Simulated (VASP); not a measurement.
**Mg2C (Fm-3m): band edges, masses and strain**

Wanted: where the band edges of Mg2C lie, how heavy the carriers are and how strain moves the gap. The cell is generated by rule, not measured, and may not be a known phase.

Main program and level: VASP 6.6.1; PBE; plane waves and PAW (C, Mg), in the first sound run; inputs show where later runs differ.

The structure was built from a prototype and need not be the compound's stable phase.

### Step 1. Starting point

It takes space group Fm-3m (No. 225, cubic). Conventional cell: a = 5.187 Å, b = 5.187 Å, c = 5.187 Å, α = 90.00°, β = 90.00°, γ = 90.00°. Nearest to C lie 8 Mg at 2.25 Å. Nearest to Mg lie 4 C at 2.25 Å. Farther neighbours are not listed.

As a file:

```xyz
3
Lattice="0.0000 2.5937 2.5937 2.5937 0.0000 2.5937 2.5937 2.5937 0.0000" Properties=species:S:1:pos:R:3 pbc="T T T"
C     0.0000    0.0000    0.0000
Mg    1.2969    1.2969    1.2969
Mg    3.8906    3.8906    3.8906
```

### Step 2. Relaxation of the atoms

The cell is kept as given; the atoms are relaxed first, so that no residual force shifts the band edges.

Contents of INCAR:

```
SYSTEM = Mg2C
PREC = Accurate
ENCUT = 520
EDIFF = 1E-06
NELM = 100
ISMEAR = 0
SIGMA = 0.02
LREAL = .FALSE.
ALGO = Normal
GGA = PE
NBANDS = 10
LORBIT = 11
LWAVE = .FALSE.
LCHARG = .FALSE.
KPAR = 4
IBRION = 2
NSW = 40
ISIF = 2
EDIFFG = -0.005
```

Contents of POSCAR:

```
Mg2C
1.0
    0.0000000000      2.5937200000      2.5937200000
    2.5937200000      0.0000000000      2.5937200000
    2.5937200000      2.5937200000      0.0000000000
C Mg
1 2
Direct
    0.0000000000      0.0000000000      0.0000000000
    0.2500000000      0.2500000000      0.2500000000
    0.7500000000      0.7500000000      0.7500000000
```

Contents of KPOINTS:

```
Automatic mesh
0
Gamma
10 10 10
0 0 0
```

PAW data sets: C and Mg (PBE family, release 64).

The run is started by

```console
$ mpirun -np 4 vasp_std
```

The log of the run:

```text
[banner, memory and clock lines left out]
running    4 mpi-ranks, on    1 nodes
 distrk:  each k-point on    1 cores,    4 groups
 distr:  one band on    1 cores,    1 groups

 POSCAR found type information on POSCAR C Mg
 POSCAR found :  2 types and       3 ions
 LDA part: xc-table for (Slater+PW92), standard interpolation
 POSCAR, INCAR and KPOINTS ok, starting setup
 FFT: planning ... GRIDC
 FFT: planning ... GRID_SOFT
 FFT: planning ... GRID
 WAVECAR not read
 entering main loop
       N       E                     dE             d eps       ncg     rms          rms(c)
DAV:   1     0.841392357902E+01    0.84139E+01   -0.33144E+03   940   0.671E+02
DAV:   2    -0.125862090286E+02   -0.21000E+02   -0.19512E+02  1276   0.885E+01
DAV:   3    -0.137996632970E+02   -0.12135E+01   -0.12109E+01  1106   0.209E+01
DAV:   4    -0.138076794483E+02   -0.80162E-02   -0.80150E-02  1028   0.203E+00
DAV:   5    -0.138077211834E+02   -0.41735E-04   -0.41735E-04  1052   0.149E-01    0.747E+00
DAV:   6    -0.112298138381E+02    0.25779E+01   -0.14386E+01  1034   0.159E+01    0.217E+00
DAV:   7    -0.112097764837E+02    0.20037E-01   -0.15908E-01   988   0.284E+00    0.146E+00
DAV:   8    -0.111895302648E+02    0.20246E-01   -0.27539E-02   970   0.156E+00    0.466E-01
DAV:   9    -0.111886721418E+02    0.85812E-03   -0.88859E-04  1042   0.183E-01    0.308E-01
DAV:  10    -0.111884290904E+02    0.24305E-03   -0.15321E-03   992   0.212E-01    0.643E-02
DAV:  11    -0.111884115636E+02    0.17527E-04   -0.57608E-05   978   0.442E-02    0.150E-02
DAV:  12    -0.111884115458E+02    0.17789E-07   -0.28162E-06   950   0.119E-02
   1 F= -.11188412E+02 E0= -.11188412E+02  d E =-.111884E+02
 curvature:   0.00 expect dE= 0.000E+00 dE for cont linesearch  0.000E+00
 trial: gam= 0.00000 g(F)=  0.277E-47 g(S)=  0.000E+00 ort = 0.000E+00 (trialstep = 0.100E+01)
 search vector abs. value=  0.100E-09
 reached required accuracy - stopping structural energy minimisation
```

It took 5.8 s on 4 MPI ranks of AMD EPYC 7R43, shared host; peak memory 0.51 GiB.

Lines that name or quote the potential files are left out of all logs, and their timing lines are given in words.

OUTCAR, selected parts (step 2):

```text
ion  position               nearest neighbor table
   1  0.000  0.000  0.000-   3 2.25   3 2.25   3 2.25   2 2.25   3 2.25   2 2.25   2 2.25   2 2.25

  LATTYP: Found a face centered cubic cell.
 ALAT       =     5.1874400000

 Subroutine GETGRP returns: Found 48 space group operations
 (whereof 48 operations were pure point group operations)

The static configuration has the point symmetry O_h .

 Found     47 irreducible k-points:

   k-points           NKPTS =     47   k-points in BZ     NKDIM =     47   number of bands    NBANDS=     10

   dimension x,y,z NGX =    28 NGY =   28 NGZ =   28
   dimension x,y,z NGXF=    56 NGYF=   56 NGZF=   56

   ENCUT  =  520.0 eV  38.22 Ry    6.18 a.u.   6.82  6.82  6.82*2*pi/ulx,y,z

   NELECT =       8.0000    total number of electrons

 k-points in reciprocal lattice and weights: Automatic mesh
   0.00000000  0.00000000  0.00000000       0.001
   0.10000000  0.00000000  0.00000000       0.008
   0.20000000  0.00000000  0.00000000       0.008
   0.30000000  0.00000000  0.00000000       0.008
   0.40000000  0.00000000  0.00000000       0.008
   0.50000000  0.00000000  0.00000000       0.004
   0.10000000  0.10000000  0.00000000       0.006
   0.20000000  0.10000000  0.00000000       0.024
   0.30000000  0.10000000  0.00000000       0.024
[...]
-0.30000000  0.40000000  0.20000000       0.024
  -0.30000000  0.50000000  0.20000000       0.012

 average (electrostatic) potential at core
       1 -48.0428       2 -35.5205       3 -35.5205

 E-fermi :   4.7163

 k-point     1 :       0.0000    0.0000    0.0000
  band No.  band energies     occupation
      1      -6.6777      2.00000
      2       4.5503      2.00000
      3       4.5503      2.00000
      4       4.5503      2.00000
      5       6.9351      0.00000
      6      12.0485      0.00000
      7      12.0485      0.00000
      8      12.0485      0.00000
      9      14.8132      0.00000
    ...

 k-point     2 :       0.1000    0.0000    0.0000
  band No.  band energies     occupation
      1      -6.5562      2.00000
      2       3.7702      2.00000
      3       4.5052      2.00000
      4       4.5052      2.00000
      5       7.5419      0.00000
      6      11.9749      0.00000
      7      12.1754      0.00000
      8      12.1754      0.00000
      9      13.9973      0.00000
    ...

 k-point     3 :       0.2000    0.0000    0.0000
  band No.  band energies     occupation
      1      -6.2067      2.00000
      2       2.3882      2.00000
      3       4.3950      2.00000
      4       4.3950      2.00000
      5       8.3551      0.00000
      6      11.7968      0.00000
      7      12.0004      0.00000
      8      12.0004      0.00000
      9      13.8033      0.00000
    ...

  Total        4.1221369      4.1221369      4.1221369      0.0000000      0.0000000     -0.0000000
  in kB      189.2490575    189.2490575    189.2490575      0.0000000      0.0000000     -0.0000000
  external PRESSURE =     189.2490575 kB  Pullay stress =       0.0000000 kB

  energy-cutoff  :      520.00
  volume of cell :       34.90
      direct lattice vectors                 reciprocal lattice vectors
     0.000000000  2.593720000  2.593720000    -0.192773314  0.192773314  0.192773314
     2.593720000  0.000000000  2.593720000     0.192773314 -0.192773314  0.192773314
     2.593720000  2.593720000  0.000000000     0.192773314  0.192773314 -0.192773314

 POSITION                                       TOTAL-FORCE (eV/Angst)
 -----------------------------------------------------------------------------------
      0.00000      0.00000      0.00000        -0.000000     -0.000000     -0.000000
      1.29686      1.29686      1.29686         0.000000      0.000000     -0.000000
      3.89058      3.89058      3.89058         0.000000     -0.000000      0.000000
 -----------------------------------------------------------------------------------
    total drift:                               -0.000000     -0.000000      0.000000

  FREE ENERGIE OF THE ION-ELECTRON SYSTEM (eV)
  ---------------------------------------------------
  free  energy   TOTEN  =       -11.1884115458 eV

  energy  without entropy=      -11.1884115458  energy(sigma->0) =      -11.18841155

 reached required accuracy - stopping structural energy minimisation

 total charge
# of ion       s       p       d       tot
------------------------------------------
    1        0.835   1.532   0.000   2.367
    2        0.210   0.225   0.062   0.497
    3        0.210   0.225   0.062   0.497
--------------------------------------------------
tot          1.255   1.981   0.125   3.360

[... 3 further parts left out ...]
```

CONTCAR:

```
Mg2C
   1.00000000000000
     0.0000000000000000    2.5937199999999998    2.5937199999999998
     2.5937199999999998    0.0000000000000000    2.5937199999999998
     2.5937199999999998    2.5937199999999998    0.0000000000000000
  C               Mg
     1     2
Direct
     0.0000000000000000    0.0000000000000000    0.0000000000000000
     0.2500000000000000    0.2500000000000000    0.2500000000000000
     0.7500000000000000    0.7500000000000000    0.7500000000000000
```

The gap is read on the k-mesh alone, so it is an upper bound where the band edges lie off the mesh. The run keeps the 48 symmetry operations of its start, so it cannot find a distortion of lower symmetry.

The forces vanish from the start, and no atom moves.

This step gave:

* SCF cycles: 12
* electrons: 8
* bands: 10
* irreducible k-points: 47
* symmetry operations: 48
* free energy (TOTEN): -11.19 eV
* Fermi energy: 4.716 eV
* pressure: 18.92 GPa
* metallic: no
* valence top at k: -0.1, 0.1, 0
* conduction bottom at k: 0.5, 0.5, 0
* least direct gap at k: 0.5, 0.5, 0
* gap on the k-mesh: 0.7358 eV
* least direct gap on the k-mesh: 2.313 eV

### Step 3. Bands on a dense mesh

A dense even mesh and a path are solved together, since either alone can miss a band edge.

Edit INCAR of step 2 so:

```diff
@@ -10,3 +10,3 @@
 GGA = PE
-NBANDS = 10
+NBANDS = 17
 LORBIT = 11
@@ -15,5 +15,2 @@
 KPAR = 4
-IBRION = 2
-NSW = 40
 ISIF = 2
-EDIFFG = -0.005
```

POSCAR is that of step 2.

Contents of KPOINTS:

```
Automatic mesh
0
Gamma
14 14 14
0 0 0
```

Contents of KPOINTS_OPT:

```
Line mode
24
Line-mode
Reciprocal
  0.00000000   0.00000000   0.00000000 GAMMA
  0.50000000   0.00000000   0.50000000 X

  0.50000000   0.00000000   0.50000000 X
  0.50000000   0.25000000   0.75000000 W

  0.50000000   0.25000000   0.75000000 W
  0.37500000   0.37500000   0.75000000 K

  0.37500000   0.37500000   0.75000000 K
  0.00000000   0.00000000   0.00000000 GAMMA

  0.00000000   0.00000000   0.00000000 GAMMA
  0.50000000   0.50000000   0.50000000 L

  0.50000000   0.50000000   0.50000000 L
  0.62500000   0.25000000   0.62500000 U

  0.62500000   0.25000000   0.62500000 U
  0.50000000   0.25000000   0.75000000 W

  0.50000000   0.25000000   0.75000000 W
  0.50000000   0.50000000   0.50000000 L

  0.50000000   0.50000000   0.50000000 L
  0.37500000   0.37500000   0.75000000 K

  0.62500000   0.25000000   0.62500000 U
  0.50000000   0.00000000   0.50000000 X
```

The run is started by

```console
$ mpirun -np 4 vasp_std
```

The log of the run:

```text
[... set-up lines as in an earlier step ...]
 entering main loop
       N       E                     dE             d eps       ncg     rms          rms(c)
DAV:   1     0.752971468704E+01    0.75297E+01   -0.30954E+03  3536   0.394E+02
DAV:   2    -0.129380042571E+02   -0.20468E+02   -0.19247E+02  4727   0.747E+01
DAV:   3    -0.138045798675E+02   -0.86658E+00   -0.86370E+00  4447   0.122E+01
DAV:   4    -0.138077050592E+02   -0.31252E-02   -0.31250E-02  4543   0.913E-01
DAV:   5    -0.138077210535E+02   -0.15994E-04   -0.15994E-04  4538   0.633E-02    0.747E+00
DAV:   6    -0.112114384655E+02    0.25963E+01   -0.11104E+01  4345   0.934E+00    0.198E+00
DAV:   7    -0.112117878532E+02   -0.34939E-03   -0.33875E-01  4079   0.250E+00    0.156E+00
DAV:   8    -0.111985686091E+02    0.13219E-01   -0.70959E-02  3868   0.133E+00    0.104E+00
DAV:   9    -0.111892691281E+02    0.92995E-02   -0.14046E-02  4107   0.469E-01    0.400E-01
DAV:  10    -0.111885094321E+02    0.75970E-03   -0.21761E-03  4424   0.189E-01    0.376E-02
DAV:  11    -0.111885053877E+02    0.40444E-05   -0.33869E-05  4385   0.265E-02    0.104E-02
DAV:  12    -0.111885038014E+02    0.15862E-05   -0.41811E-06  4703   0.807E-03    0.333E-03
DAV:  13    -0.111885035388E+02    0.26264E-06   -0.10483E-07  2124   0.143E-03
   1 F= -.11188504E+02 E0= -.11188504E+02  d E =-.371258E-38
 Start KPOINTS_OPT (optional k-point list driver)
k-point batch [1-104\240]
       N       E                     dE             ncg
DAV:   1     0.248896039556E+04   -0.21180E+05     3536
DAV:   2     0.639693510554E+03   -0.18493E+04     4675
DAV:   3     0.560261923067E+03   -0.79432E+02     4391
DAV:   4     0.559967480416E+03   -0.29444E+00     4714
DAV:   5     0.559965747371E+03   -0.17330E-02     4461
DAV:   6     0.559965731242E+03   -0.16129E-04     4637
DAV:   7     0.559965731083E+03   -0.15900E-06     3759
[...]
k-point batch [209-240\240]
       N       E                     dE             ncg
DAV:   1     0.224392718737E+05   -0.95594E+04     1088
DAV:   2     0.218648809671E+05   -0.57439E+03     1515
DAV:   3     0.218450895617E+05   -0.19791E+02     1389
DAV:   4     0.218450088093E+05   -0.80752E-01     1375
DAV:   5     0.218450082454E+05   -0.56383E-03     1414
DAV:   6     0.218450082394E+05   -0.60378E-05     1326
DAV:   7     0.218450082393E+05   -0.75142E-07     1174
```

Elapsed: 35 s, on 4 MPI ranks; peak memory 0.78 GiB; 2.3 min of CPU time.

From OUTCAR (step 3):

```text
The static configuration has the point symmetry O_h .

 Found    104 irreducible k-points:

   k-points           NKPTS =    104   k-points in BZ     NKDIM =    104   number of bands    NBANDS=     17

   NELECT =       8.0000    total number of electrons

 E-fermi :   4.7344

 k-point     1 :       0.0000    0.0000    0.0000
  band No.  band energies     occupation
      1      -6.6779      2.00000
      2       4.5499      2.00000
      3       4.5499      2.00000
      4       4.5499      2.00000
      5       6.9350      0.00000
      6      12.0485      0.00000
      7      12.0485      0.00000
      8      12.0485      0.00000
      9      14.8132      0.00000
    ...

 k-point     2 :       0.0714    0.0000    0.0000
  band No.  band energies     occupation
      1      -6.6157      2.00000
      2       4.1068      2.00000
      3       4.5263      2.00000
      4       4.5263      2.00000
      5       7.2912      0.00000
      6      12.0092      0.00000
      7      12.1237      0.00000
      8      12.1237      0.00000
      9      14.2724      0.00000
    ...

  Total        4.1236574      4.1236574      4.1236574     -0.0000000      0.0000000     -0.0000000
  in kB      189.3188664    189.3188664    189.3188664     -0.0000000      0.0000000     -0.0000000
  external PRESSURE =     189.3188664 kB  Pullay stress =       0.0000000 kB

 POSITION                                       TOTAL-FORCE (eV/Angst)
 -----------------------------------------------------------------------------------
      0.00000      0.00000      0.00000        -0.000000     -0.000000      0.000000
      1.29686      1.29686      1.29686         0.000000      0.000000      0.000000
      3.89058      3.89058      3.89058        -0.000000      0.000000     -0.000000
 -----------------------------------------------------------------------------------
    total drift:                               -0.000000     -0.000000      0.000000

  FREE ENERGIE OF THE ION-ELECTRON SYSTEM (eV)
  ---------------------------------------------------
  free  energy   TOTEN  =       -11.1885035388 eV

  energy  without entropy=      -11.1885035388  energy(sigma->0) =      -11.18850354

[... 7 parts as in an earlier step ...]

[... 6 further parts left out ...]
```

This step gave:

```
SCF cycles                        : 13
bands                             : 17
irreducible k-points              : 104
Fermi energy                      : 4.734 eV
pressure                          : 18.93 GPa
least gap on mesh and path        : 0.7323 eV
least direct gap on mesh and path : 2.313 eV
valence top at k                  : -0.07143, 0.07143, 0
```

The electronic bands at the labelled points (eV, zero at the valence-band top; v1 is the highest filled band, c1 the lowest empty one):

```
          point      v4     v3     v2     v1    c1    c2     c3     c4
              Γ  -11.23  -0.01  -0.01  -0.01  2.38  7.49   7.49   7.49
0.48 of the way  -10.36  -2.38  -0.86  -0.86  3.33  6.10   7.29   8.91
              X   -8.85  -4.25  -1.58  -1.58  0.73  4.92  10.37  10.46
0.52 of the way   -8.82  -3.95  -2.24  -2.20  2.06  5.98   8.70   9.73
              W   -8.80  -3.19  -3.19  -2.62  3.38  7.07   7.98   7.98
0.52 of the way   -8.84  -3.58  -3.24  -1.83  2.85  6.79   7.99   9.03
              K   -8.87  -3.70  -3.34  -1.23  2.31  6.57   8.94   9.45
0.48 of the way  -10.11  -3.22  -1.52  -0.19  4.92  5.81   7.16   7.50
              Γ  -11.23  -0.01  -0.01  -0.01  2.38  7.49   7.49   7.49
0.48 of the way  -10.58  -2.72  -0.21  -0.21  4.02  7.14   7.19   7.19
              L   -9.43  -5.08  -0.41  -0.41  4.49  6.14   6.14   6.43
0.48 of the way   -9.22  -4.69  -1.72  -0.73  3.91  5.91   7.09   8.20
              U   -8.87  -3.70  -3.34  -1.23  2.31  6.57   8.94   9.45
0.48 of the way   -8.84  -3.58  -3.24  -1.83  2.85  6.79   7.99   9.03
              W   -8.80  -3.19  -3.19  -2.62  3.38  7.07   7.98   7.98
0.52 of the way   -9.16  -4.56  -1.92  -1.00  3.97  5.70   7.70   8.21
              L   -9.43  -5.08  -0.41  -0.41  4.49  6.14   6.14   6.43
0.48 of the way   -9.22  -4.69  -1.72  -0.73  3.91  5.91   7.09   8.20
              K   -8.87  -3.70  -3.34  -1.23  2.31  6.57   8.94   9.45
      jump to U   -8.87  -3.70  -3.34  -1.23  2.31  6.57   8.94   9.45
0.48 of the way   -8.84  -4.10  -2.35  -1.48  1.39  5.49   9.94  10.03
              X   -8.85  -4.25  -1.58  -1.58  0.73  4.92  10.37  10.46
```

Of the projections kept (C, Mg), the largest for each band there; the rest of the weight can lie on other orbitals:

```
point      v4       v3      v2      v1       c1       c2       c3       c4
    Γ  C 0.69   C 0.85  C 0.85  C 0.85   C 0.74  Mg 1.00  Mg 1.00  Mg 1.00
    X  C 0.88  Mg 0.53  C 0.70  C 0.70  Mg 0.75  Mg 1.00   C 0.76   C 0.56
    W  C 0.88   C 0.53  C 0.53  C 0.57   C 0.73  Mg 0.73  Mg 0.61  Mg 0.61
    K  C 0.88  Mg 0.51  C 0.52  C 0.72  Mg 0.61  Mg 0.65  Mg 0.55   C 0.66
    Γ  C 0.69   C 0.85  C 0.85  C 0.85   C 0.74  Mg 1.00  Mg 1.00  Mg 1.00
    L  C 0.83  Mg 0.56  C 0.80  C 0.80  Mg 0.64  Mg 1.00  Mg 1.00   C 0.81
```

The electronic bands as a text plot (rows in eV, shown from -8.0 to 6.4 only):

```
    6.1 |    +             ++ +         +++ +       +  +++ +  +
    5.5 |     ++   +         +            ++         +++ ++    +
    4.9 |       +++          +             +           + +      +
    4.3 |                   + +       +++++           + + +
    3.7 |  ++              +   +     +      +       ++     +
    3.1 | +  +       +++  +     +   +        +   +++        +
    2.5 |+          +   ++       +++          +++            +
    1.9 |     +                                               +
    1.3 |      +   +                                           +
    0.7 |       +++                                             +
    0.1 |**                   ********
   -0.5 | ***              *** *** *  *******         *****
   -1.1 |  * ***        ***   * *   *      * ***     **   *****
   -1.7 |   *   ****   *     * *            *   *   **         **
   -2.3 |          ** *     *        *       *   * **      *   *
   -2.9 |    *       **    *  *       *       *  ***        * *
   -3.5 |     **    ******* **                 *****         *
   -4.1 |       ****      **           *     **     *       * ***
   -4.7 |                               *  **        **   **
   -5.3 |                                **            ***
   -5.9 |
   -6.5 |
   -7.1 |
   -7.7 |
         Γ       X    W  K        Γ      L     U  W     L   K|U X
```

At this level the gap is 0.73 eV. At 18.9 GPa the cell is away from the equilibrium volume of this level: left free, it would expand.

(Part 1 of 7 ends here.)

[Lines on the potential files, build, host, timing and source positions are cut from VASP's logs without a mark.]

[Logs are printed without paths, hosts, clocks, repeated set-up lines and the standing remarks that a program may print on its own settings, such as how far it seeks lower states.]

[Hosts, paths, dates, database ids (printed as entryN), source tags and the programs' standing remarks are cut or masked in the printed files.]

[In band tables of VASP the shares of atoms and orbitals are scaled to a sum of 1 inside the atoms' spheres.]

[Gaps and slopes under strain along one axis are those of the sampled path and mesh points; where strain splits equal valleys, another of them can be the edge.]
